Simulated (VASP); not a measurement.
# SrO: what each functional gives, and what it costs, part 4 of 8

Wanted: bands and gap of SrO from one functional after another. LASPH is on for some levels and off for others; the table marks which. The start is a cell from a database of measured crystal structures.

VASP 6.6.1, plane waves and PAW; the level of theory is named at each step.

So far, least gap on mesh and path (eV): step 2 (bands, level LDA, k 5×5×5) 3.09; step 3 (bands, level PBE, k 5×5×5) 3.26; step 4 (bands, level r2SCAN, k 5×5×5) 3.74; step 6 (bands, level BLYP, k 5×5×5) 3.39.

The database entry behind the starting cell differs from later determinations by our own check (about 0.5 % short), so it need not match the best structure at ambient conditions.

## (7) Bands with LAK, k 5×5×5

This step: LAK; plane waves and PAW (Sr_sv, O) (VASP 6.6.1).

LAK is a meta-GGA built to open gaps without exact exchange.

Input file INCAR:

```
SYSTEM = SrO
PREC = Accurate
ENCUT = 520
EDIFF = 1E-06
NELM = 100
ISMEAR = 0
SIGMA = 0.02
LREAL = .FALSE.
ALGO = Normal
METAGGA = LAK
LASPH = .TRUE.
NBANDS = 20
LORBIT = 11
LWAVE = .FALSE.
LCHARG = .FALSE.
KPAR = 4
```

Input file POSCAR:

```
SrO
1.0
    0.0000000000      2.5663000000      2.5663000000
    2.5663000000      0.0000000000      2.5663000000
    2.5663000000      2.5663000000      0.0000000000
Sr O
1 1
Direct
    0.5000000000      0.5000000000      0.5000000000
    0.0000000000      0.0000000000      0.0000000000
```

Input file KPOINTS:

```
Automatic mesh
0
Gamma
5 5 5
0 0 0
```

Input file KPOINTS_OPT:

```
Line mode
16
Line-mode
Reciprocal
  0.00000000   0.00000000   0.00000000 GAMMA
  0.50000000   0.00000000   0.50000000 X

  0.50000000   0.00000000   0.50000000 X
  0.50000000   0.25000000   0.75000000 W

  0.50000000   0.25000000   0.75000000 W
  0.37500000   0.37500000   0.75000000 K

  0.37500000   0.37500000   0.75000000 K
  0.00000000   0.00000000   0.00000000 GAMMA

  0.00000000   0.00000000   0.00000000 GAMMA
  0.50000000   0.50000000   0.50000000 L

  0.50000000   0.50000000   0.50000000 L
  0.62500000   0.25000000   0.62500000 U

  0.62500000   0.25000000   0.62500000 U
  0.50000000   0.25000000   0.75000000 W

  0.50000000   0.25000000   0.75000000 W
  0.50000000   0.50000000   0.50000000 L

  0.50000000   0.50000000   0.50000000 L
  0.37500000   0.37500000   0.75000000 K

  0.62500000   0.25000000   0.62500000 U
  0.50000000   0.00000000   0.50000000 X
```

Potentials, in the order of the species: Sr_sv and O (PBE family, release 64).

Run with:

```bash
> mpirun -np 4 vasp_std
```

Numbers of over 12 decimals in the logs are rounded to 6 here.

The program printed:

```text
[... set-up lines as in an earlier step ...]
 entering main loop
       N       E                     dE             d eps       ncg     rms          rms(c)
DAV:   1     0.759708503170E+02    0.75971E+02   -0.73691E+03   400   0.767E+02
DAV:   2     0.164422015792E+01   -0.74327E+02   -0.68576E+02   520   0.186E+02
DAV:   3    -0.271345843214E+01   -0.43577E+01   -0.42752E+01   648   0.338E+01
DAV:   4    -0.274947365423E+01   -0.36015E-01   -0.35976E-01   460   0.307E+00
[...]
DAV:  14     0.930327793228E+01    0.36801E-05   -0.64577E-06   444   0.257E-02    0.291E-03
DAV:  15     0.930327907739E+01    0.11451E-05   -0.99590E-07   432   0.763E-03    0.973E-04
DAV:  16     0.930327941786E+01    0.34047E-06   -0.47360E-08   256   0.175E-03
   1 F= 0.93032794E+01 E0= 0.93032794E+01  d E =-.173136E-22
 Start KPOINTS_OPT (optional k-point list driver)
k-point batch [1-10\160]
       N       E                     dE             ncg
DAV:   1    -0.883649975535E+03   -0.25175E+04      400
DAV:   2    -0.163056688572E+04   -0.74692E+03      492
DAV:   3    -0.165818306868E+04   -0.27616E+02      536
DAV:   4    -0.165923446857E+04   -0.10514E+01      572
DAV:   5    -0.165923587821E+04   -0.14096E-02      500
DAV:   6    -0.165923588721E+04   -0.90004E-05      544
DAV:   7    -0.165923588731E+04   -0.10548E-06      388
[...]
k-point batch [151-160\160]
       N       E                     dE             ncg
DAV:   1    -0.895639275351E+03   -0.73795E+04      408
DAV:   2    -0.165044285462E+04   -0.75480E+03      536
DAV:   3    -0.167975400602E+04   -0.29311E+02      588
DAV:   4    -0.168028667920E+04   -0.53267E+00      476
DAV:   5    -0.168028849955E+04   -0.18204E-02      484
DAV:   6    -0.168028852263E+04   -0.23074E-04      464
DAV:   7    -0.168028852300E+04   -0.37700E-06      440
```

Run time: 2.2 min. Hardware: 4 MPI ranks of AMD EPYC 7R43, shared host; peak memory 0.52 GiB; 8.9 min of CPU time.

OUTCAR, selected parts (step 7):

```text
  Total        0.9406614      0.9406614      0.9406614      0.0000000      0.0000000     -0.0000000
  in kB       44.5852932     44.5852932     44.5852932      0.0000000      0.0000000     -0.0000000
  external PRESSURE =      44.5852932 kB  Pullay stress =       0.0000000 kB

 POSITION                                       TOTAL-FORCE (eV/Angst)
 -----------------------------------------------------------------------------------
      2.56630      2.56630      2.56630         0.000000      0.000000      0.000000
      0.00000      0.00000      0.00000         0.000000      0.000000      0.000000
 -----------------------------------------------------------------------------------
    total drift:                                0.000000      0.000000      0.000000

  FREE ENERGIE OF THE ION-ELECTRON SYSTEM (eV)
  ---------------------------------------------------
  free  energy   TOTEN  =         9.3032794179 eV

  energy  without entropy=        9.3032794179  energy(sigma->0) =        9.30327942

[... 2 parts as in an earlier step ...]

[... 1 further part left out ...]
[key lines of the parts left out:]
E-fermi :   1.7093
```

At this level the cell is under a pressure of 4.5 GPa, so at these settings it is away from equilibrium.

Electronic bands along the path, in eV, zero at the valence-band top; v1 is the highest filled band, c1 the lowest empty one:

```
          point     v3     v2     v1    c1    c2     c3     c4
              Γ   0.00   0.00   0.00  4.96  6.82   6.82   6.82
0.47 of the way  -1.28  -0.13  -0.13  5.12  6.77   8.88   8.88
              X  -0.41  -0.08  -0.08  3.83  8.69  11.02  11.40
0.47 of the way  -0.56  -0.43  -0.22  4.56  9.10   9.27  11.49
              W  -1.10  -0.41  -0.41  6.65  6.65   9.46  11.70
0.53 of the way  -1.00  -0.47  -0.44  5.67  7.94   9.52  11.28
              K  -0.91  -0.57  -0.45  5.37  8.62   9.59  10.77
0.53 of the way  -1.37  -0.84  -0.27  6.39  7.23   7.88   8.90
              Γ   0.00   0.00   0.00  4.96  6.82   6.82   6.82
0.47 of the way  -1.08  -0.55  -0.55  6.60  6.95   7.84   7.84
              L  -2.06  -1.12  -1.12  7.21  9.35   9.51   9.51
0.47 of the way  -1.64  -0.96  -0.86  6.96  7.92   9.81  10.32
              U  -0.91  -0.57  -0.45  5.37  8.62   9.59  10.77
0.47 of the way  -1.00  -0.47  -0.44  5.67  7.94   9.52  11.28
              W  -1.10  -0.41  -0.41  6.65  6.65   9.46  11.70
0.47 of the way  -1.45  -0.81  -0.73  6.98  7.31  10.10  10.26
              L  -2.06  -1.12  -1.12  7.21  9.35   9.51   9.51
0.47 of the way  -1.64  -0.96  -0.86  6.96  7.92   9.81  10.32
              K  -0.91  -0.57  -0.45  5.37  8.62   9.59  10.77
      jump to U  -0.91  -0.57  -0.45  5.37  8.62   9.59  10.77
0.47 of the way  -0.42  -0.38  -0.25  4.32  9.02   9.87  11.32
              X  -0.41  -0.08  -0.08  3.83  8.69  11.02  11.40
```

Of the projections kept (Sr, O), the largest for each band there; the rest of the weight can lie on other orbitals:

```
point      v3      v2      v1       c1       c2       c3       c4
    Γ  O 0.98  O 0.98  O 0.98  Sr 0.63  Sr 1.00  Sr 1.00  Sr 1.00
    X  O 0.85  O 0.94  O 0.94  Sr 1.00  Sr 0.84  Sr 1.00   O 0.55
    W  O 0.90  O 0.87  O 0.87  Sr 0.80  Sr 0.80  Sr 0.88  Sr 1.00
    K  O 0.88  O 0.90  O 0.86  Sr 0.84  Sr 0.75  Sr 0.84  Sr 1.00
    Γ  O 0.98  O 0.98  O 0.98  Sr 0.63  Sr 1.00  Sr 1.00  Sr 1.00
    L  O 0.84  O 0.87  O 0.87  Sr 0.56  Sr 0.88  Sr 0.88  Sr 0.88
```

The electronic bands as a text plot (rows in eV, shown from -2.1 to 9.2 only):

```
    9.0 |         ++        ++    +     + +                   ++
    8.5 |   +   ++  +   +     +        +   +  ++       + +   +  +
    8.0 |      +         +   + +      ++    ++  +     +   +++
    7.6 |  +  +        +  ++++++     ++              +
    7.1 |++  +       ++    +    ++ ++   +++++    +  +++++++
    6.6 |+  +             + ++++++++++++     +    +++      +
    6.2 | ++         ++  +    +                  +          +
    5.7 | ++           +        +   +         + +            +
    5.2 |+  +       +   +        + +           +
    4.7 |    ++                   +                           +
    4.3 |      +   +                                           +
    3.8 |       +++                                             +
    3.3 |
    2.9 |
    2.4 |
    1.9 |
    1.5 |
    1.0 |
    0.5 |
    0.1 |**********            *****                            *
   -0.4 | *     *****************   **        *******       *****
   -0.9 |  *   *    ************     ************** **** ******
   -1.4 |   ***          *** **       *   *  *     ***  *  **
   -1.8 |                   *          ******         *****
         Γ       X    W  K        Γ      L     U  W     L   K|U X
```

The gap is 3.83 eV, indirect, from Γ to X. Against LDA that is +0.74 eV; this run took 3.4 times the core time.

## (8) Starting orbitals for the hybrid

This step: PBE; plane waves and PAW (Sr_sv, O) (VASP 6.6.1).

A hybrid converges badly from random orbitals, so a cheap semilocal run writes a WAVECAR on the same mesh first.

Input file INCAR:

```
SYSTEM = SrO
PREC = Accurate
ENCUT = 520
EDIFF = 1E-05
NELM = 100
ISMEAR = 0
SIGMA = 0.02
LREAL = .FALSE.
ALGO = Normal
GGA = PE
NBANDS = 14
LORBIT = 11
LWAVE = .TRUE.
LCHARG = .FALSE.
KPAR = 4
```

POSCAR is that of step 7.

KPOINTS is that of step 7.

Run with:

```bash
> mpirun -np 4 vasp_std
```

The program printed:

```text
[... set-up lines as in an earlier step ...]
 entering main loop
       N       E                     dE             d eps       ncg     rms          rms(c)
DAV:   1     0.621236404182E+02    0.62124E+02   -0.78855E+03   280   0.108E+03
DAV:   2    -0.107510242868E+02   -0.72875E+02   -0.67763E+02   414   0.222E+02
DAV:   3    -0.141768590660E+02   -0.34258E+01   -0.34108E+01   372   0.410E+01
DAV:   4    -0.142407993997E+02   -0.63940E-01   -0.63919E-01   366   0.398E+00
DAV:   5    -0.142413015943E+02   -0.50219E-03   -0.50219E-03   334   0.335E-01    0.166E+01
DAV:   6    -0.121671017089E+02    0.20742E+01   -0.70796E+00   298   0.208E+01    0.197E+01
DAV:   7    -0.120443012360E+02    0.12280E+00   -0.37767E-01   328   0.520E+00    0.115E+01
DAV:   8    -0.120346122941E+02    0.96889E-02   -0.13849E-01   322   0.376E+00    0.444E-01
DAV:   9    -0.120358520235E+02   -0.12397E-02   -0.74044E-03   412   0.599E-01    0.255E-01
DAV:  10    -0.120362395342E+02   -0.38751E-03   -0.43855E-04   298   0.215E-01    0.135E-01
DAV:  11    -0.120364614182E+02   -0.22188E-03   -0.24512E-04   298   0.117E-01    0.379E-02
DAV:  12    -0.120364664749E+02   -0.50567E-05   -0.36928E-06   254   0.172E-02
   1 F= -.12036466E+02 E0= -.12036466E+02  d E =-.375949E-53
 writing wavefunctions
```

Wall time 4.4 s (4 MPI ranks); peak memory 0.5 GiB; 14 s of CPU time.

OUTCAR, selected parts (step 8):

```text
   k-points           NKPTS =     10   k-points in BZ     NKDIM =     10   number of bands    NBANDS=     14

   NELECT =      16.0000    total number of electrons

 E-fermi :   1.9041

 k-point     1 :       0.0000    0.0000    0.0000
  band No.  band energies     occupation
    ...
      4     -12.3130      2.00000
      5     -12.3130      2.00000
      6       1.6898      2.00000
      7       1.6898      2.00000
      8       1.6898      2.00000
      9       5.7084      0.00000
     10       7.9112      0.00000
     11       7.9112      0.00000
     12       7.9112      0.00000
     13      10.0917      0.00000
    ...

  Total        0.8270050      0.8270050      0.8270050      0.0000000     -0.0000000      0.0000000
  in kB       39.1982299     39.1982299     39.1982299      0.0000000     -0.0000000      0.0000000
  external PRESSURE =      39.1982299 kB  Pullay stress =       0.0000000 kB

 POSITION                                       TOTAL-FORCE (eV/Angst)
 -----------------------------------------------------------------------------------
      2.56630      2.56630      2.56630        -0.000000      0.000000     -0.000000
      0.00000      0.00000      0.00000         0.000000     -0.000000      0.000000
 -----------------------------------------------------------------------------------
    total drift:                                0.000000      0.000000      0.000000

  FREE ENERGIE OF THE ION-ELECTRON SYSTEM (eV)
  ---------------------------------------------------
  free  energy   TOTEN  =       -12.0364664749 eV

  energy  without entropy=      -12.0364664749  energy(sigma->0) =      -12.03646647

[... 8 parts as in an earlier step ...]

[... 8 further parts left out ...]
```

The gap is read on the k-mesh alone, so it is an upper bound where the band edges lie off the mesh.

A gap read on the k-mesh alone can miss the band edges.

This step gave:

| Quantity | Value |
| --- | --- |
| SCF cycles | 12 |
| bands | 14 |
| free energy (TOTEN) | -12.04 eV |
| Fermi energy | 1.904 eV |
| pressure | 3.920 GPa |
| conduction bottom at k | 0.4, 0.4, 0 |
| least direct gap at k | 0.4, 0.4, 0 |
| gap on the k-mesh | 3.446 eV |
| least direct gap on the k-mesh | 3.554 eV |

## (9) Bands with HSE06, k 5×5×5

This step: HSE06; plane waves and PAW (Sr_sv, O) (VASP 6.6.1).

HSE06 mixes in a quarter of exact exchange at short range, at far higher cost; in semiconductors this cures much of the gap error, while metals seldom gain.

Input file INCAR:

```
SYSTEM = SrO
PREC = Accurate
ENCUT = 520
EDIFF = 1E-06
NELM = 100
ISMEAR = 0
SIGMA = 0.02
LREAL = .FALSE.
ALGO = Normal
LHFCALC = .TRUE.
AEXX = 0.25
GGA = PE
HFSCREEN = 0.2
LASPH = .TRUE.
NBANDS = 14
PRECFOCK = Fast
LORBIT = 11
LWAVE = .FALSE.
LCHARG = .FALSE.
KPAR = 4
```

POSCAR is that of step 8.

KPOINTS is that of step 8.

KPOINTS_OPT: that of step 7 with these lines changed.

```diff
@@ -1,3 +1,3 @@
 Line mode
-16
+6
 Line-mode
```

The run starts from files that an earlier step left in the folder.

Run with:

```bash
> mpirun -np 4 vasp_std
```

The program printed:

```text
[banner, memory and clock lines left out]
running    4 mpi-ranks, on    1 nodes
[...]
LDA part: xc-table for (Slater+PW92), standard interpolation
 found WAVECAR, reading the header
 POSCAR, INCAR and KPOINTS ok, starting setup
[...]
reading WAVECAR
 the WAVECAR file was read successfully
 initial charge from wavefunction
 entering main loop
       N       E                     dE             d eps       ncg     rms          rms(c)
DAV:   1    -0.142054109334E+02   -0.14205E+02   -0.23016E-01   286   0.578E+00    0.250E+00
DAV:   2    -0.142015976211E+02    0.38133E-02   -0.22087E-02   346   0.145E+00    0.122E+00
DAV:   3    -0.142011959098E+02    0.40171E-03   -0.32596E-03   310   0.529E-01    0.622E-01
DAV:   4    -0.142006778625E+02    0.51805E-03   -0.59288E-04   340   0.229E-01    0.346E-01
DAV:   5    -0.142005634278E+02    0.11443E-03   -0.25652E-04   334   0.136E-01    0.209E-01
DAV:   6    -0.142005239341E+02    0.39494E-04   -0.23806E-05   456   0.577E-02    0.118E-01
[...]
DAV:   8    -0.142005120093E+02    0.20879E-05   -0.36969E-06   362   0.198E-02    0.362E-02
DAV:   9    -0.142005116215E+02    0.38774E-06   -0.10746E-06   200   0.111E-02
   1 F= -.14200512E+02 E0= -.14200512E+02  d E =-.788555E-29
 Start KPOINTS_OPT (optional k-point list driver)
k-point batch [1-10\60]
       N       E                     dE             ncg
DAV:   1    -0.955625889868E+03   -0.55499E+04      280
DAV:   2    -0.177481550005E+04   -0.81919E+03      354
DAV:   3    -0.183884625617E+04   -0.64031E+02      464
DAV:   4    -0.183999589278E+04   -0.11496E+01      342
DAV:   5    -0.184001054811E+04   -0.14655E-01      450
DAV:   6    -0.184001082294E+04   -0.27483E-03      376
DAV:   7    -0.184001082509E+04   -0.21490E-05      298
DAV:   8    -0.184001082517E+04   -0.85118E-07      218
[...]
k-point batch [51-60\60]
       N       E                     dE             ncg
DAV:   1    -0.103335957725E+04   -0.72391E+04      280
DAV:   2    -0.181249772366E+04   -0.77914E+03      384
DAV:   3    -0.186354887032E+04   -0.51051E+02      426
DAV:   4    -0.186464086001E+04   -0.10920E+01      408
DAV:   5    -0.186466620254E+04   -0.25343E-01      454
DAV:   6    -0.186466658466E+04   -0.38212E-03      392
DAV:   7    -0.186466658744E+04   -0.27795E-05      304
DAV:   8    -0.186466658753E+04   -0.97743E-07      272
```

It took 10 min on 4 MPI ranks; peak memory 0.95 GiB.

OUTCAR, selected parts (step 9):

```text
 POSITION                                       TOTAL-FORCE (eV/Angst)
 -----------------------------------------------------------------------------------
      2.56630      2.56630      2.56630         0.000000     -0.000000      0.000000
      0.00000      0.00000      0.00000         0.000000      0.000000      0.000000
 -----------------------------------------------------------------------------------
    total drift:                               -0.000000      0.000002     -0.000001

  FREE ENERGIE OF THE ION-ELECTRON SYSTEM (eV)
  ---------------------------------------------------
  free  energy   TOTEN  =       -14.2005116215 eV

  energy  without entropy=      -14.2005116215  energy(sigma->0) =      -14.20051162

[... 1 part as in an earlier step ...]

[... 2 further parts left out ...]
[key lines of the parts left out:]
E-fermi :   0.7610
```

The k-mesh is coarse for exact exchange; levels may shift by about 0.1 eV on a finer one.

Electronic bands along the path, in eV, zero at the valence-band top; v1 is the highest filled band, c1 the lowest empty one:

```
          point     v3     v2     v1    c1     c2     c3     c4
              Γ   0.00   0.00   0.00  5.53   7.91   7.91   7.91
0.40 of the way  -1.31  -0.13  -0.13  6.42   7.09   9.58   9.58
              X  -0.47  -0.10  -0.10  4.76   9.63  12.11  12.24
0.60 of the way  -0.85  -0.49  -0.31  5.96   9.69  10.26  12.91
              W  -1.21  -0.46  -0.46  7.68   7.68  10.50  13.17
0.60 of the way  -1.09  -0.54  -0.50  6.58   9.16  10.57  12.56
              K  -1.00  -0.62  -0.51  6.36   9.70  10.62  12.13
0.40 of the way  -1.77  -1.08  -0.40  7.63   8.58   9.71  10.50
              Γ   0.00   0.00   0.00  5.53   7.91   7.91   7.91
0.40 of the way  -0.96  -0.47  -0.47  7.13   7.66   8.72   8.72
              L  -2.28  -1.21  -1.21  8.30  10.06  10.77  10.77
0.40 of the way  -1.93  -1.08  -1.00  8.14   9.02  11.00  11.37
              U  -1.00  -0.62  -0.51  6.36   9.70  10.62  12.13
0.40 of the way  -1.09  -0.54  -0.50  6.58   9.16  10.57  12.56
              W  -1.21  -0.46  -0.46  7.68   7.68  10.50  13.17
0.60 of the way  -1.84  -1.02  -0.95  8.17   8.73  11.16  11.33
              L  -2.28  -1.21  -1.21  8.30  10.06  10.77  10.77
0.60 of the way  -1.60  -0.94  -0.78  7.63   8.93  11.20  11.29
              K  -1.00  -0.62  -0.51  6.36   9.70  10.62  12.13
      jump to U  -1.00  -0.62  -0.51  6.36   9.70  10.62  12.13
0.40 of the way  -0.49  -0.49  -0.32  5.39  10.09  10.76  12.51
              X  -0.47  -0.10  -0.10  4.76   9.63  12.11  12.24
```

Of the projections kept (Sr, O), the largest for each band there; the rest of the weight can lie on other orbitals:

```
point      v3      v2      v1       c1       c2       c3       c4
    Γ  O 0.98  O 0.98  O 0.98  Sr 0.61  Sr 1.00  Sr 1.00  Sr 1.00
    X  O 0.84  O 0.93  O 0.93  Sr 1.00  Sr 0.82  Sr 1.00   O 0.55
    W  O 0.90  O 0.86  O 0.86  Sr 0.79  Sr 0.79  Sr 0.87  Sr 1.00
    K  O 0.88  O 0.90  O 0.84  Sr 0.84  Sr 0.72  Sr 0.83  Sr 1.00
    Γ  O 0.98  O 0.98  O 0.98  Sr 0.61  Sr 1.00  Sr 1.00  Sr 1.00
    L  O 0.84  O 0.87  O 0.87  Sr 0.54  Sr 0.87  Sr 0.87  Sr 0.87
```

The electronic bands as a text plot (rows in eV, shown from -2.3 to 7.9 only):

```
    7.7 |+                  ++++++++++++     +    ++       +
    7.3 | +++         +       ++     +           +
    6.9 |            + +                      +             +
    6.4 |   +           ++                     ++            +
    6.0 | ++        +           +  ++                         +
    5.6 |+   ++                  ++
    5.2 |      ++  +                                           +
    4.7 |        ++                                             +
    4.3 |
    3.9 |
    3.5 |
    3.0 |
    2.6 |
    2.2 |
    1.8 |
    1.3 |
    0.9 |
    0.5 |
    0.1 |**********             *****                           *
   -0.4 | **     ****************  ***         *****         ****
   -0.8 |      **   *   **    **     ***    ****    ***   *****
   -1.2 |   ***      **** ******        ***** * **** ****** *
   -1.6 |                 ****        **     *      ***    *
   -2.1 |                               *****          ****
         Γ       X    W  K        Γ      L     U  W     L   K|U X
```

The gap is 4.76 eV, indirect, from Γ to X. Against LDA that is +1.67 eV; this run took 15 times the core time, on fewer points of the path.

(Continued in part 5 of 8.)

[Lines on the potential files, build, host, timing and source positions are cut from VASP's logs without a mark.]

[Logs are printed without paths, hosts, clocks, repeated set-up lines and the standing remarks that a program may print on its own settings, such as how far it seeks lower states.]

[Hosts, paths, dates, database ids (printed as entryN), source tags and the programs' standing remarks are cut or masked in the printed files.]

[A measured line is paired with the nearest computed mode of its activity, which favours agreement.]

[In band tables of VASP the shares of atoms and orbitals are scaled to a sum of 1 inside the atoms' spheres.]
